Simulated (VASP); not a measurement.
# AlSiCN (an interface model) in VASP: a series of runs

One crystal, AlSiCN (an interface model), is run at these levels: PBE; tasks: relaxation of cell and atoms, electrostatic potential.

All numbers are computed with VASP 6.6.1; they aren't measurements. Logs are shortened: lines on timing, memory, paths and dates and some standing lists are left out, and cuts for length are marked.

## (1) The structure

The cell holds a interface, 16 atoms: a = 3.084 Å, b = 4.361 Å, c = 12.335 Å, α = 90.00°, β = 90.00°, γ = 90.00°.

## (2) Relaxation of cell and atoms, PBE

File INCAR:

```
  PREC = Accurate
  ENCUT = 600
  EDIFF = 1E-7
  ISMEAR = 0
  SIGMA = 0.05
  LREAL = False
  LASPH = True
  NELM = 100
  ALGO = Normal
  ISIF = 3
  LWAVE = False
  LCHARG = False
  GGA = PE
  IBRION = 2
  NSW = 60
  EDIFFG = -0.02
  LATTICE_CONSTRAINTS = .FALSE. .FALSE. .TRUE.
  KPAR = 8
```

File KPOINTS:

```
regular mesh
0
Gamma
  7 5 2
```

File POSCAR:

```
AlSiCN
1.0
    3.0836857290      0.0000000000      0.0000000000
    0.0000000000      4.3609901800      0.0000000000
    0.0000000000      0.0000000000     12.3347848290
Al N Si C
4 4 4 4
Direct
    0.0000000000      0.0000000000      0.0000000000
    0.5000000000      0.5000000000      0.1254412191
    0.0000000000      0.0000000000      0.2508824382
    0.5000000000      0.5000000000      0.3763236573
    0.0000000000      0.2500000000      0.1254412191
    0.5000000000      0.7500000000      0.0000000000
    0.0000000000      0.2500000000      0.3763236573
    0.5000000000      0.7500000000      0.2508824382
    0.0000000000      0.0000000000      0.5017648764
    0.5000000000      0.5000000000      0.6263236573
    0.0000000000      0.0000000000      0.7508824382
    0.5000000000      0.5000000000      0.8754412191
    0.0000000000      0.2500000000      0.6263236573
    0.5000000000      0.7500000000      0.5017648764
    0.0000000000      0.2500000000      0.8754412191
    0.5000000000      0.7500000000      0.7508824382
```

Potentials or basis: VASP PAW PBE potentials, release 64 (Al, N, Si, C).

Launch:

```sh
$ cat potpaw_PBE.64/Al/POTCAR potpaw_PBE.64/N/POTCAR potpaw_PBE.64/Si/POTCAR potpaw_PBE.64/C/POTCAR > POTCAR
$ mpirun -np 8 vasp_std > vasp.out
```

OUTCAR:

```text
PREC = Accurate
   ENCUT = 600
   EDIFF = 1E-7
   ISMEAR = 0
   LREAL = False
   LASPH = True
   NELM = 100
   ISIF = 3
   GGA = PE
   IBRION = 2
   NSW = 60
   EDIFFG = -0.02

 ion  position               nearest neighbor table
   1  0.000  0.000  0.000-  15 1.88   6 1.89   6 1.89   5 1.89  11 3.07  12 3.08  12 3.08  12 3.08
                            12 3.08   2 3.09   2 3.09   2 3.09   2 3.09   3 3.09
   2  0.500  0.500  0.125-   5 1.89   5 1.89   6 1.89   8 1.89  12 3.08   1 3.09   1 3.09   1 3.09
                             1 3.09   3 3.09   3 3.09   3 3.09   3 3.09   4 3.09
   3  0.000  0.000  0.251-   8 1.89   8 1.89   7 1.89   5 1.89   4 3.09   4 3.09   4 3.09   4 3.09
                             2 3.09   2 3.09   2 3.09   2 3.09   9 3.09   1 3.09
   4  0.500  0.500  0.376-   7 1.89   7 1.89   8 1.89  14 1.89  10 3.08   3 3.09   3 3.09   3 3.09
                             3 3.09   9 3.09   9 3.09   9 3.09   9 3.09   2 3.09
   5  0.000  0.250  0.125-   2 1.89   2 1.89   1 1.89   3 1.89
   6  0.500  0.750  0.000-  12 1.88   1 1.89   1 1.89   2 1.89
   7  0.000  0.250  0.376-   4 1.89   4 1.89   3 1.89   9 1.89
   8  0.500  0.750  0.251-   3 1.89   3 1.89   4 1.89   2 1.89
   9  0.000  0.000  0.502-  13 1.88  14 1.89  14 1.89   7 1.89  11 3.07  10 3.08  10 3.08  10 3.08
                            10 3.08   4 3.09   4 3.09   4 3.09   4 3.09   3 3.09
  10  0.500  0.500  0.626-  14 1.88  16 1.88  13 1.89  13 1.89  12 3.07   9 3.08   9 3.08   9 3.08
                             9 3.08  11 3.08  11 3.08  11 3.08  11 3.08   4 3.08
  11  0.000  0.000  0.751-  15 1.88  13 1.88  16 1.89  16 1.89   1 3.07   9 3.07  12 3.08  12 3.08
                            12 3.08  12 3.08  10 3.08  10 3.08  10 3.08  10 3.08
  12  0.500  0.500  0.875-  16 1.88   6 1.88  15 1.89  15 1.89  10 3.07  11 3.08  11 3.08  11 3.08
                            11 3.08   1 3.08   1 3.08   1 3.08   1 3.08   2 3.08
  13  0.000  0.250  0.626-   9 1.88  11 1.88  10 1.89  10 1.89
  14  0.500  0.750  0.502-  10 1.88   9 1.89   9 1.89   4 1.89
  15  0.000  0.250  0.875-  11 1.88   1 1.88  12 1.89  12 1.89
  16  0.500  0.750  0.751-  12 1.88  10 1.88  11 1.89  11 1.89

  LATTYP: Found a simple orthorhombic cell.
 ALAT       =     3.0836857290
 B/A-ratio  =     1.4142135624
 C/A-ratio  =     4.0000135919

  Lattice vectors:

 A1 = (   3.0836857290,   0.0000000000,   0.0000000000)
 A2 = (   0.0000000000,   4.3609901800,   0.0000000000)
 A3 = (   0.0000000000,   0.0000000000,  12.3347848290)

Analysis of symmetry for initial positions (statically):
=====================================================================
 Subroutine PRICEL returns:
 Original cell was already a primitive cell.

 Routine SETGRP: Setting up the symmetry group for a
 simple orthorhombic supercell.

 Subroutine GETGRP returns: Found  2 space group operations
 (whereof  2 operations were pure point group operations)
 out of a pool of  8 trial point group operations.

The static configuration has the point symmetry C_1h.

Analysis of symmetry for dynamics (positions and initial velocities):
=====================================================================
 Subroutine PRICEL returns:
 Original cell was already a primitive cell.

 Routine SETGRP: Setting up the symmetry group for a
 simple orthorhombic supercell.

 Subroutine GETGRP returns: Found  2 space group operations
 (whereof  2 operations were pure point group operations)
 out of a pool of  8 trial point group operations.

The dynamic configuration has the point symmetry C_1h.

 Subroutine INISYM returns: Found  2 space group operations
 (whereof  2 operations are pure point group operations),
 and found     1 'primitive' translations

----------------------------------------------------------------------------------------

                                     Primitive cell

  volume of cell :     165.8772

  direct lattice vectors                    reciprocal lattice vectors
     3.083685729  0.000000000  0.000000000     0.324287261  0.000000000  0.000000000
[... 44 lines left out ...]
   NFREE  =      1    steps in history (QN), initial steepest desc. (CG)
   ISIF   =      3    stress and relaxation
   ISYM   =      2    0-nonsym 1-usesym 2-fastsym
   POTIM  = 0.5000    time-step for ionic-motion
   TEBEG  =    0.0;   TEEND  =   0.0 temperature during run
   PSTRESS=    0.0 pullay stress
   NELECT =      64.0000    total number of electrons
   NUPDOWN=      -1.0000    fix difference up-down
   EMIN   =  10.00;   EMAX   =-10.00  energy-range for DOS
   EFERMI =   0.00;   METHOD = LEGACY
   ISMEAR =     0;   SIGMA  =   0.05  broadening in eV -4-tet -1-fermi 0-gaus
   EFERMI_NEDOS =   21; number of points for ismear=-14 and -15
   IALGO  =     38    algorithm
   IMIX   =      4    mixing-type and parameters
     AMIX     =   0.40;   BMIX     =  1.00
     AMIX_MAG =   1.60;   BMIX_MAG =  1.00
  volume/ion in A,a.u.               =      10.37        69.96
  Fermi-wavevector in a.u.,A,eV,Ry     =   1.191807  2.252188 19.325765  1.420404
  Thomas-Fermi vector in A             =   2.327860
   LORBIT       =      0    0 simple, 1 ext, 2 COOP (PROOUT), +10 PAW based schemes
   GGA     = PE    functional components
   LHFCALC =     F    Hartree Fock is set to
   AEXX    =    0.0000 exact exchange contribution
   IVDW    =     0    specifies the selected vdW correction
   LEPSILON=     F    determine dielectric tensor
   LRPA    =     F    only Hartree local field effects (RPA)
 conjugate gradient relaxation of ions
 non-spin polarized calculation
 Gauss-broadening in eV      SIGMA  =   0.05
  energy-cutoff  :      600.00
  volume of cell :      165.88
 maximum number of plane-waves:      5562
 NGX is ok and might be reduce to    28
   NGX = 13   NGY = 17   NGZ = 49

--------------------------------------- Ionic step        1  -------------------------------------------

 number of electron      63.9999995 magnetization

 Free energy of the ion-electron system (eV)
  ---------------------------------------------------
  ext. energy  EPLUGINS =         0.00000000
  ---------------------------------------------------
  free energy    TOTEN  =      -118.87227229 eV

  energy without entropy =     -118.87227229  energy(sigma->0) =     -118.87227229

------------------------ aborting loop because EDIFF is reached ----------------------------------------

  FORCE on cell =-STRESS in cart. coord.  units (eV):
  Direction    XX          YY          ZZ          XY          YZ          ZX
  --------------------------------------------------------------------------------------
  -------------------------------------------------------------------------------------
  Total        4.1841438      4.3965869      4.7387520      0.0000000     -0.0545237      0.0000000
  in kB       40.4138648     42.4658129     45.7707223      0.0000000     -0.5266339      0.0000000
  external PRESSURE =      42.8834667 kB  Pullay stress =       0.0000000 kB
[... 131 lines left out ...]
  FREE ENERGIE OF THE ION-ELECTRON SYSTEM (eV)
  ---------------------------------------------------
  free  energy   TOTEN  =      -119.0674036267 eV

  energy  without entropy=     -119.0674036267  energy(sigma->0) =     -119.06740363

[... ionic steps 4 to 13 ...]

--------------------------------------- Ionic step       14  -------------------------------------------

 number of electron      63.9999999 magnetization

------------------------ aborting loop because EDIFF is reached ----------------------------------------
[... 95 lines left out ...]
--------------------------------------- Ionic step       16  -------------------------------------------

 number of electron      63.9999999 magnetization

 Free energy of the ion-electron system (eV)
  ---------------------------------------------------
  ext. energy  EPLUGINS =         0.00000000
  ---------------------------------------------------
  free energy    TOTEN  =      -119.19582418 eV

  energy without entropy =     -119.19582418  energy(sigma->0) =     -119.19582418

 E-fermi :   8.0108     XC(G=0): -11.1144

 val. band max:        7.7401676590   @ k =   0.0000   0.0000   0.0000
 cond. band min:       9.2912912481   @ k =   0.0000   0.0000   0.0000
 fundamental gap:      1.5511235891
 Fermi energy:         8.0108082155

 k-point     1 :       0.0000    0.0000    0.0000
  band No.  band energies     occupation
      1      -8.7261      2.00000
      2      -8.2051      2.00000
      3      -7.4525      2.00000
      4      -6.5276      2.00000
      5      -6.3686      2.00000
      6      -5.0736      2.00000
[... 1088 lines left out ...]
  FREE ENERGIE OF THE ION-ELECTRON SYSTEM (eV)
  ---------------------------------------------------
  free  energy   TOTEN  =      -119.1958241770 eV

  energy  without entropy=     -119.1958241770  energy(sigma->0) =     -119.19582418

 reached required accuracy - stopping structural energy minimisation
```

It took 17 min on 8 MPI ranks of AMD EPYC 7R43 (Zen 3), shared host; peak memory 0.42 GiB.

Results:

- Free energy: -119.1958 eV
- Relaxed volume: 10.46 Å³/atom
- Relaxed cell: a = 3.084 Å, b = 4.361 Å, c = 12.440 Å, α = 90.00°, β = 90.00°, γ = 90.00°
- Space group after relaxing (to 0.05 Å): Pmn2_1 (No. 31)
- Energy gained by relaxing: 20.2 meV/atom
- Ionic steps: 16
- Pressure after relaxing: 2.4 GPa
- Largest force after relaxing: 0.017 eV/Å
- Band gap on the k mesh: 1.55 eV, direct

Forces on the atoms (eV/Å):
```
Al   0.000 -0.012  0.012
Al   0.000  0.006 -0.009
Al   0.000  0.007  0.007
Al   0.000 -0.012 -0.012
N    0.000 -0.001  0.004
N    0.000 -0.005  0.008
N    0.000 -0.005 -0.008
N    0.000 -0.001 -0.006
Si   0.000  0.000 -0.001
Si   0.000  0.008  0.000
Si   0.000  0.007  0.002
Si   0.000  0.001  0.002
C    0.000  0.006  0.000
C    0.000 -0.002 -0.001
C    0.000 -0.002  0.002
C    0.000  0.006  0.000
```

Stress tensor (GPa, compression positive):
```
 3.89  0.00  0.00
 0.00  3.31  0.00
 0.00  0.00 -0.02
```

Step by step:
```csv
step,energy change (eV),largest force (eV/Å),pressure (GPa),volume (Å³)
1,0.0000,1.7149,4.29,165.88
2,-0.1495,1.0283,1.34,168.25
3,-0.1951,0.5384,2.15,167.45
4,-0.2461,0.3846,2.22,167.43
5,-0.2467,0.3406,2.20,167.44
6,-0.2777,0.2592,2.37,167.30
7,-0.2923,0.3760,2.65,167.12
8,-0.3105,0.2438,2.43,167.28
9,-0.3178,0.1723,2.20,167.46
10,-0.3211,0.0880,2.32,167.36
11,-0.3217,0.0823,2.41,167.29
12,-0.3226,0.0508,2.40,167.29
13,-0.3230,0.0665,2.39,167.30
14,-0.3234,0.0268,2.38,167.30
15,-0.3234,0.0291,2.38,167.31
16,-0.3236,0.0172,2.39,167.29
```

Final structure:
```cif
data_structure
_symmetry_space_group_name_H-M 'P 1'
_symmetry_Int_Tables_number 1
_cell_length_a 3.0837
_cell_length_b 4.3610
_cell_length_c 12.4400
_cell_angle_alpha 90.000
_cell_angle_beta 90.000
_cell_angle_gamma 90.000
_cell_volume 167.29
loop_
_atom_site_label
_atom_site_type_symbol
_atom_site_fract_x
_atom_site_fract_y
_atom_site_fract_z
_atom_site_occupancy
Al1 Al 0.00000 0.99264 0.99887 1
Al2 Al 0.50000 0.48163 0.12491 1
Al3 Al 0.00000 0.98162 0.25188 1
Al4 Al 0.50000 0.49264 0.37790 1
N1 N 0.00000 0.23066 0.12721 1
N2 N 0.50000 0.73157 0.99802 1
N3 N 0.00000 0.23159 0.37875 1
N4 N 0.50000 0.73067 0.24958 1
Si1 Si 0.00000 0.00861 0.50260 1
Si2 Si 0.50000 0.51828 0.62673 1
Si3 Si 0.00000 0.01828 0.75001 1
Si4 Si 0.50000 0.50861 0.87415 1
C1 C 0.00000 0.26777 0.62441 1
C2 C 0.50000 0.76884 0.50378 1
C3 C 0.00000 0.26883 0.87297 1
C4 C 0.50000 0.76777 0.75234 1
```

PBE gaps usually lie below the measured ones, often by a third to a half.

## (3) Electrostatic potential, PBE

This run uses another cell than the first one, of 10.46 Å³/atom, 1.009 times its volume.

File INCAR:

```
SYSTEM = AlSiCN
PREC = Accurate
ENCUT = 520
EDIFF = 1E-7
ISMEAR = 0
SIGMA = 0.05
LREAL = .FALSE.
LASPH = .TRUE.
NELM = 100
ALGO = Normal
ISIF = 2
LWAVE = .FALSE.
LCHARG = .TRUE.
GGA = PE
LVHAR = .TRUE.
KPAR = 8
```

File KPOINTS:

```
regular mesh
0
G
  7 5 2
  0 0 0
```

File POSCAR:

```
AlSiCN                                  
1.0
    3.0836857290      0.0000000000      0.0000000000
    0.0000000000      4.3609901800      0.0000000000
    0.0000000000      0.0000000000     12.4400031340
  Al              N               Si              C             
     4     4     4     4
Direct
     0.0000000000000000    0.9926436204869175    0.9988722499491899
     0.5000000000000000    0.4816311025192453    0.1249114796450355
     0.0000000000000000    0.9816178699329974    0.2518786694889564
     0.5000000000000000    0.4926369931856220    0.3778978964761887
     0.0000000000000000    0.2306611885437896    0.1272057381064687
     0.5000000000000000    0.7315708767323541    0.9980166290403097
     0.0000000000000000    0.2315901634734404    0.3787538257195623
     0.5000000000000000    0.7306718715026339    0.2495824641342218
     0.0000000000000000    0.0086131695463695    0.5026039194104470
     0.5000000000000000    0.5182775516743015    0.6267347550809276
     0.0000000000000000    0.0182793875843177    0.7500102827484301
     0.5000000000000000    0.5086067295355814    0.8741516282069661
     0.0000000000000000    0.2677681075123841    0.6244051499457562
     0.5000000000000000    0.7688377053899498    0.5037835401715938
     0.0000000000000000    0.2688264018857633    0.8729693454674308
     0.5000000000000000    0.7677672604943324    0.7523414376085104
```

Potentials or basis: VASP PAW PBE potentials, release 64 (Al, N, Si, C).

Launch:

```sh
$ cat potpaw_PBE.64/Al/POTCAR potpaw_PBE.64/N/POTCAR potpaw_PBE.64/Si/POTCAR potpaw_PBE.64/C/POTCAR > POTCAR
$ mpirun -np 8 vasp_std > vasp.out
```

Run time: 83 s. Hardware: 8 MPI ranks of AMD EPYC 7R43 (Zen 3), shared host; peak memory 0.33 GiB.

Results (log left out):

```
Free energy            : -119.1858 eV
Pressure               : 2.5 GPa
Largest force          : 0.019 eV/Å
Band gap on the k mesh : 1.55 eV, direct
```

Forces on the atoms (eV/Å):
```
Al   0.000 -0.013  0.013
Al   0.000  0.006 -0.009
Al   0.000  0.007  0.007
Al   0.000 -0.013 -0.013
N    0.000  0.000  0.004
N    0.000 -0.005  0.007
N    0.000 -0.005 -0.008
N    0.000 -0.001 -0.006
Si   0.000  0.001 -0.003
Si   0.000  0.008  0.000
Si   0.000  0.007  0.002
Si   0.000  0.002  0.004
C    0.000  0.006  0.000
C    0.000 -0.002 -0.001
C    0.000 -0.002  0.002
C    0.000  0.005  0.001
```

Stress tensor (GPa, compression positive):
```
4.02 0.00 0.00
0.00 3.44 0.00
0.00 0.00 0.10
```

Levels at points of the mesh, in eV from the valence-band top:
| k point | band 29 | band 30 | band 31 | band 32 | band 33 | band 34 | band 35 | band 36 |
| --- | --- | --- | --- | --- | --- | --- | --- | --- |
| (0.00, 0.00, 0.00) | -0.71 | -0.50 | -0.32 | 0.00 | 1.55 | 3.24 | 3.33 | 3.63 |
| (0.00, 0.00, 0.50) | -1.19 | -0.50 | -0.34 | 0.00 | 2.06 | 2.44 | 3.79 | 4.31 |

A hybrid or GW would open this gap; PBE tends to underestimate it.

## (4) Electrostatic potential, PBE

File INCAR:

```
SYSTEM = AlSiCN
  PREC = Accurate
  ENCUT = 520
  EDIFF = 1E-6
  ISMEAR = 0
  SIGMA = 0.05
  LREAL = .FALSE.
  LASPH = .TRUE.
  NELM = 60
  ALGO = Normal
  ISIF = 2
  LWAVE = .FALSE.
  LCHARG = .TRUE.
  GGA = PE
  LVHAR = .TRUE.
  KPAR = 8
```

File KPOINTS:

```
Automatic mesh
0
G
  7 5 2
  0 0 0
```

File POSCAR:

```
AlSiCN
1.0
    3.0836857290      0.0000000000      0.0000000000
    0.0000000000      4.3609901800      0.0000000000
    0.0000000000      0.0000000000     12.3347848290
Al N Si C
4 4 4 4
Direct
    0.0000000000      0.0000000000      0.0000000000
    0.5000000000      0.5000000000      0.1254412191
    0.0000000000      0.0000000000      0.2508824382
    0.5000000000      0.5000000000      0.3763236573
    0.0000000000      0.2500000000      0.1254412191
    0.5000000000      0.7500000000      0.0000000000
    0.0000000000      0.2500000000      0.3763236573
    0.5000000000      0.7500000000      0.2508824382
    0.0000000000      0.0000000000      0.5017648764
    0.5000000000      0.5000000000      0.6263236573
    0.0000000000      0.0000000000      0.7508824382
    0.5000000000      0.5000000000      0.8754412191
    0.0000000000      0.2500000000      0.6263236573
    0.5000000000      0.7500000000      0.5017648764
    0.0000000000      0.2500000000      0.8754412191
    0.5000000000      0.7500000000      0.7508824382
```

Launch:

```sh
$ cat potpaw_PBE.64/Al/POTCAR potpaw_PBE.64/N/POTCAR potpaw_PBE.64/Si/POTCAR potpaw_PBE.64/C/POTCAR > POTCAR
$ mpirun -np 8 vasp_std > vasp.out
```

Run time: 50 s. Hardware: 8 MPI ranks of Intel Xeon Platinum 8259CL at 2.50GHz (Skylake/Cascade Lake), shared host; peak memory 0.37 GiB.

The run converged. Its results:

- Free energy: -118.8604 eV
- Pressure: 4.4 GPa
- Largest force: 1.715 eV/Å
- Band gap on the k mesh: 1.61 eV, direct

Forces on the atoms (eV/Å):
```
Al   0.000 -0.303  0.684
Al   0.000 -0.153  0.081
Al   0.000 -0.146 -0.056
Al   0.000 -0.249 -0.560
N    0.000 -0.114  0.332
N    0.000 -1.159 -0.676
N    0.000 -1.170  0.745
N    0.000 -0.113 -0.325
Si   0.000 -0.029 -0.370
Si   0.000  0.114 -0.114
Si   0.000  0.109  0.098
Si   0.000 -0.039  0.299
C    0.000  0.220 -0.396
C    0.000  1.377  0.800
C    0.000  1.442 -0.928
C    0.000  0.213  0.385
```

Stress tensor (GPa, compression positive):
```
 4.17  0.00  0.00
 0.00  4.38 -0.05
 0.00 -0.05  4.71
```

Levels at points of the mesh, in eV from the valence-band top:
```tsv
k point	band 28	band 29	band 30	band 31	band 32	band 33	band 34	band 35	band 36	band 37
(0.00, 0.00, 0.00)	-1.29	-0.55	-0.43	-0.32	0.00	1.61	3.33	3.40	3.80	5.44
(0.00, 0.00, 0.50)	-1.28	-1.06	-0.43	-0.33	0.00	2.10	2.54	3.96	4.42	4.70
```

## (5) Overview

```csv
task,cell,cutoff (eV),gap on the mesh (eV),pressure (GPa),largest force (eV/Å)
relaxation of cell and atoms,relaxed,600,1.55,2.4,0.02
electrostatic potential,"Pmn2_1, 10.46 Å³/atom",520,1.55,2.5,0.02
electrostatic potential,"Pm, 10.37 Å³/atom",520,1.61,4.4,1.71
```

Alike in all rows: level PBE; potentials or basis VASP PAW PBE potentials, release 64 (Al, N, Si, C); no spin polarisation; k mesh 7 × 5 × 2; smearing gaussian 0.05 eV.

Total energies depend on the potentials used, so only differences within one code and one set of settings carry meaning.
